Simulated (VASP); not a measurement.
# Be3Co (Fm-3m) in VASP: notebook, part 2 of 2

VASP 6.6.1. Earlier steps stand in the parts before.

### Step 3. Relaxation of cell and atoms, PBE

This run uses another cell than the first one, of 8.77 Å³/atom, 1.054 times its volume.

Contents of INCAR:

```
SYSTEM = Be3Co
  PREC = Accurate
  ENCUT = 600
  EDIFF = 1E-7
  ISMEAR = 0
  SIGMA = 0.1
  LREAL = .FALSE.
  LASPH = .TRUE.
  NELM = 100
  ALGO = Normal
  ISIF = 3
  LWAVE = .FALSE.
  LCHARG = .FALSE.
  GGA = PE
  IBRION = 2
  NSW = 100
  EDIFFG = -0.01
```

Contents of KPOINTS:

```
regular mesh
0
G
  14 14 14
  0 0 0
```

Contents of POSCAR:

```
Be3Co
1.0
    0.0000000000      2.5981199871      2.5981199871
    2.5981199871      0.0000000000      2.5981199871
    2.5981199871      2.5981199871      0.0000000000
Be Co
3 1
Direct
    0.2500000000      0.2500000000      0.2500000000
    0.7500000000      0.7500000000      0.7500000000
    0.5000000000      0.5000000000      0.5000000000
    0.0000000000      0.0000000000      0.0000000000
```

Potentials or basis: VASP PAW PBE potentials, release 64 (Be, Co).

On the command line:

```bash
> cat potpaw_PBE.64/Be/POTCAR potpaw_PBE.64/Co/POTCAR > POTCAR
> mpirun -np 1 vasp_std > vasp.out
```

Wall time 78 s (1 thread of AMD EPYC 9R45 (Zen 5), shared host); peak memory 0.19 GiB.

Results (log left out):

```
Free energy                            : -19.1710 eV
Relaxed volume                         : 8.32 Å³/atom
Relaxed cell                           : a = 3.610 Å, b = 3.610 Å, c = 3.610 Å, α = 60.00°, β = 60.00°, γ = 60.00°
Space group after relaxing (to 0.05 Å) : Fm-3m (No. 225)
Energy gained by relaxing              : 11.4 meV/atom
Ionic steps                            : 3
Pressure after relaxing                : 0.0 GPa
```

The path:
| step | energy change (eV) | largest force (eV/Å) | pressure (GPa) | volume (Å³) |
| --- | --- | --- | --- | --- |
| 1 | 0.0000 | 0.0000 | -7.73 | 35.08 |
| 2 | -0.0443 | 0.0000 | 1.45 | 32.97 |
| 3 | -0.0456 | 0.0000 | 0.02 | 33.26 |

Final structure:
```
CELL_PARAMETERS angstrom
0.00000 2.55252 2.55252
2.55252 0.00000 2.55252
2.55252 2.55252 0.00000
ATOMIC_POSITIONS crystal
Be 0.25000 0.25000 0.25000
Be 0.75000 0.75000 0.75000
Be 0.50000 0.50000 0.50000
Co 0.00000 0.00000 0.00000
```

Levels at points of the mesh, in eV from the Fermi level:
```tsv
k point	band 3	band 4	band 5	band 6	band 7	band 8	band 9	band 10	band 11
(0.00, 0.00, 0.00)	-3.00	-3.00	-1.46	-1.46	2.91	2.91	2.91	5.25	5.25
(0.50, 0.00, 0.00)	-3.17	-3.17	-1.26	-1.26	-1.15	2.21	2.21	3.52	3.52
(0.50, 0.50, 0.00)	-3.22	-2.90	-2.90	-1.26	-1.26	-1.09	-0.87	4.14	5.18
```

### Step 4. Single point, r2SCAN, collinear spin, ferromagnetic start

Contents of POSCAR:

```
Be3Co
1.0
    0.0000000000      2.5528426579      2.5528426579
    2.5528426579      0.0000000000      2.5528426579
    2.5528426579      2.5528426579      0.0000000000
Be Co
3 1
Direct
    0.2500000000      0.2500000000      0.2500000000
    0.7500000000      0.7500000000      0.7500000000
    0.5000000000      0.5000000000      0.5000000000
    0.0000000000      0.0000000000      0.0000000000
```

Contents of INCAR.step1:

```
SYSTEM = Be3Co
PREC = Accurate ; ENCUT = 520
ISMEAR = 0 ; SIGMA = 0.1
LREAL = .FALSE. ; LASPH = .TRUE.
NELM = 150 ; ISPIN = 2
MAGMOM = 0 0 0 3.5 ; LMAXMIX = 4
NBANDS = 20 ; GGA = PE
ALGO = Normal ; EDIFF = 1E-4
LWAVE = .TRUE. ; LCHARG = .FALSE.
```

Contents of INCAR.step2:

```
SYSTEM = Be3Co
PREC = Accurate ; ENCUT = 520
EDIFF = 1E-6 ; ISMEAR = 0
SIGMA = 0.1 ; LREAL = .FALSE.
LASPH = .TRUE. ; NELM = 150
ALGO = Normal ; ISIF = 2
LWAVE = .FALSE. ; LCHARG = .FALSE.
ISPIN = 2 ; MAGMOM = 0 0 0 3.5
LORBIT = 11 ; LMAXMIX = 4
METAGGA = R2SCAN ; LMIXTAU = .TRUE.
NBANDS = 20 ; ISTART = 1
```

KPOINTS is that of step 3.

Potentials or basis: VASP PAW PBE potentials, release 64 (Be, Co).

On the command line:

```bash
> cat potpaw_PBE.64/Be/POTCAR potpaw_PBE.64/Co/POTCAR > POTCAR
> cp INCAR.step1 INCAR
> mpirun -np 1 vasp_std > vasp.out
> cp INCAR.step2 INCAR
> mpirun -np 1 vasp_std > vasp.out
```

OUTCAR:

```text
SYSTEM = Be3Co
   PREC = Accurate
   ENCUT = 520
   EDIFF = 1E-6
   ISMEAR = 0
   LREAL = .FALSE.
   LASPH = .TRUE.
   NELM = 150
   ISIF = 2
   ISPIN = 2
   LORBIT = 11
   METAGGA = R2SCAN
   ISTART = 1

 ion  position               nearest neighbor table
   1  0.250  0.250  0.250-   4 2.21   4 2.21   4 2.21   3 2.21   4 2.21   3 2.21   3 2.21   3 2.21

   2  0.750  0.750  0.750-   3 2.21   3 2.21   3 2.21   3 2.21   4 2.21   4 2.21   4 2.21   4 2.21

   3  0.500  0.500  0.500-   1 2.21   1 2.21   1 2.21   1 2.21   2 2.21   2 2.21   2 2.21   2 2.21
                             4 2.55   4 2.55   4 2.55   4 2.55   4 2.55   4 2.55
   4  0.000  0.000  0.000-   2 2.21   2 2.21   2 2.21   1 2.21   2 2.21   1 2.21   1 2.21   1 2.21
                             3 2.55   3 2.55   3 2.55   3 2.55   3 2.55   3 2.55

  LATTYP: Found a face centered cubic cell.
 ALAT       =     5.1056853158

  Lattice vectors:

 A1 = (   0.0000000000,   2.5528426579,   2.5528426579)
 A2 = (   2.5528426579,   0.0000000000,   2.5528426579)
 A3 = (   2.5528426579,   2.5528426579,   0.0000000000)

Analysis of symmetry for initial positions (statically):
[... 1269 lines left out ...]
  Direction    XX          YY          ZZ          XY          YZ          ZX
  --------------------------------------------------------------------------------------
  -------------------------------------------------------------------------------------
  Total       -0.4808717     -0.4808717     -0.4808717      0.0000000     -0.0000000     -0.0000000
  in kB      -23.1546210    -23.1546210    -23.1546210      0.0000000     -0.0000000     -0.0000000
  external PRESSURE =     -23.1546210 kB  Pullay stress =       0.0000000 kB

 VOLUME and BASIS-vectors are now :
 -----------------------------------------------------------------------------
  energy-cutoff  :      520.00
  volume of cell :       33.27
      direct lattice vectors                 reciprocal lattice vectors
     0.000000000  2.552842658  2.552842658    -0.195860093  0.195860093  0.195860093
     2.552842658  0.000000000  2.552842658     0.195860093 -0.195860093  0.195860093
     2.552842658  2.552842658  0.000000000     0.195860093  0.195860093 -0.195860093

 POSITION                                       TOTAL-FORCE (eV/Angst)
 -----------------------------------------------------------------------------------
      1.27642      1.27642      1.27642        -0.000000     -0.000000     -0.000000
      3.82926      3.82926      3.82926         0.000000      0.000000      0.000000
      2.55284      2.55284      2.55284         0.000000      0.000000      0.000000
      0.00000      0.00000      0.00000         0.000000      0.000000      0.000000
 -----------------------------------------------------------------------------------
    total drift:                               -0.000000     -0.000000      0.000000

  FREE ENERGIE OF THE ION-ELECTRON SYSTEM (eV)
  ---------------------------------------------------
  free  energy   TOTEN  =       -26.8542314966 eV

  energy  without entropy=      -26.8468850390  energy(sigma->0) =      -26.85055827

 total charge

# of ion       s       p       d       tot
------------------------------------------
    1        0.442   0.727   0.000   1.169
    2        0.442   0.727   0.000   1.169
    3        0.399   0.699   0.000   1.098
    4        0.530   0.560   7.537   8.626
--------------------------------------------------
tot          1.813   2.713   7.537  12.062

 magnetization (x)

# of ion       s       p       d       tot
------------------------------------------
    1       -0.000   0.000   0.000   0.000
    2       -0.000   0.000   0.000   0.000
    3       -0.000  -0.000   0.000  -0.000
    4        0.000   0.000   0.000   0.000
--------------------------------------------------
tot          0.000   0.000   0.000   0.000
```

OUTCAR.step1:

```text
SYSTEM = Be3Co
   PREC = Accurate
   ENCUT = 520
   ISMEAR = 0
   LREAL = .FALSE.
   LASPH = .TRUE.
[... 1313 lines left out ...]
      3.82926      3.82926      3.82926         0.000000      0.000000      0.000000
      2.55284      2.55284      2.55284        -0.000000      0.000000     -0.000000
      0.00000      0.00000      0.00000        -0.000000      0.000000     -0.000000
 -----------------------------------------------------------------------------------
    total drift:                               -0.000000     -0.000000      0.000000

  FREE ENERGIE OF THE ION-ELECTRON SYSTEM (eV)
  ---------------------------------------------------
  free  energy   TOTEN  =       -19.1708348679 eV

  energy  without entropy=      -19.1626016725  energy(sigma->0) =      -19.16671827
```

Wall time 6.7 min (1 thread of AMD EPYC 9R45 (Zen 5), shared host); peak memory 0.23 GiB.

What came out:

| Quantity | Value |
| --- | --- |
| Free energy | -26.8542 eV |
| Pressure | -2.3 GPa |
| Net moment | 0.00 μB per cell |
| Valence electrons inside the program's atomic spheres | Be 1.17, 1.10; Co 8.63 |

Caveat: the starting moments collapsed, and a magnetic state may lie lower; the PAW data sets were made with another functional, which shifts forces and pressure a little.
